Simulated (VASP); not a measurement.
# AlHOF₂: constrained RPA: how the levels kept from screening move one pair's Coulomb integrals

AlHOF₂, molecule in box, 5 atoms in the cell. PBE, constrained RPA for the effective Coulomb interaction; PAW potentials O_GW, Al_GW, F_GW, H_GW (PBE set).

Room added around the molecule (Å): 8; Target states: HOMO and LUMO; Empty bands asked for: 328; Cutoff of the response function (eV): 80.

## Input

INCAR.step1:
```
SYSTEM = AlHOF2
ENCUT = 490 ; PREC = Accurate
ISMEAR = -1 ; SIGMA = 0.02
LASPH = .TRUE. ; EDIFF = 1E-7
GGA = PE ; ALGO = Normal
NELM = 150 ; LWAVE = .TRUE.
LCHARG = .FALSE.
```

INCAR.step2, as INCAR.step1 but for:
```
- NELM = 150
+ NELM = 40
+ NELMIN = 12
+ NBANDS = 340
+ LOPTICS = .TRUE.
```

INCAR.step3:
```
SYSTEM = AlHOF2
ENCUT = 490 ; PREC = Accurate
ISMEAR = -1 ; SIGMA = 0.02
LASPH = .TRUE. ; GGA = PE
ALGO = CRPA ; NBANDS = 340
ENCUTGW = 80 ; PRECFOCK = Fast
LOCALIZED_BASIS = BLOCH ; LWAVE = .FALSE.
LCHARG = .FALSE. ; NTARGET_STATES = 12 13
```

INCAR.step4, as INCAR.step3 but for:
```
+ NCRPA_BANDS = 12 13
```

INCAR.step5 to INCAR.step6 change the same tag again: NCRPA_BANDS = 11 12 13 14, 10 11 12 13 14 15.

KPOINTS:
```
k-points
0
Gamma
  1 1 1
```

POSCAR:
```
AlHOF2
1.0
   10.3900000000      0.0000000000      0.0000000000
    0.0000000000     11.1300000000      0.0000000000
    0.0000000000      0.0000000000      9.4300000000
O Al F H
1 1 2 1
Direct
    0.4720644900      0.6019182400      0.4845652200
    0.4895043300      0.4525741300      0.4940774200
    0.6147882600      0.3972821200      0.5757847300
    0.3852117400      0.3594384600      0.4242152700
    0.4013811400      0.6405615400      0.4385206700
```

Commands (each step's output is kept before the next begins):
```
cat potpaw_PBE.64/O_GW/POTCAR potpaw_PBE.64/Al_GW/POTCAR potpaw_PBE.64/F_GW/POTCAR potpaw_PBE.64/H_GW/POTCAR > POTCAR
cp INCAR.step1 INCAR
mpirun -np 4 vasp_std > vasp.out
cp INCAR.step2 INCAR
mpirun -np 4 vasp_std > vasp.out
cp INCAR.step3 INCAR
mpirun -np 4 vasp_std > vasp.out
rm WFULL*.tmp
cp INCAR.step4 INCAR
mpirun -np 4 vasp_std > vasp.out
rm WFULL*.tmp
cp INCAR.step5 INCAR
mpirun -np 4 vasp_std > vasp.out
rm WFULL*.tmp
cp INCAR.step6 INCAR
mpirun -np 4 vasp_std > vasp.out
```

## Result

- Smallest screened Coulomb mean in the table (eV): 7.59
- Largest (eV): 7.78

The same integrals with different levels kept from screening:

| Transitions left out of the screening | Number of target states | Screened Coulomb mean (eV) | Screened exchange between states (eV) | Bare exchange between states (eV) |
|---|---|---|---|---|
| nothing | 2 | 7.59 | 0.16 | 0.20 |
| HOMO and LUMO (bands 12 to 13) | 2 | 7.60 | 0.17 | 0.20 |
| HOMO-1 to LUMO+1 (bands 11 to 14) | 2 | 7.77 | 0.17 | 0.20 |
| HOMO-2 to LUMO+2 (bands 10 to 15) | 2 | 7.78 | 0.17 | 0.20 |

Target levels:

| Band | Energy (eV) | Occupation |
|---|---|---|
| 12 | -7.92 | 1.00 |
| 13 | -1.87 | 0.00 |

VASP 6.6.1 took 375 s on 4 cores (AMD EPYC 7R13 (Zen 3)), a shared host.
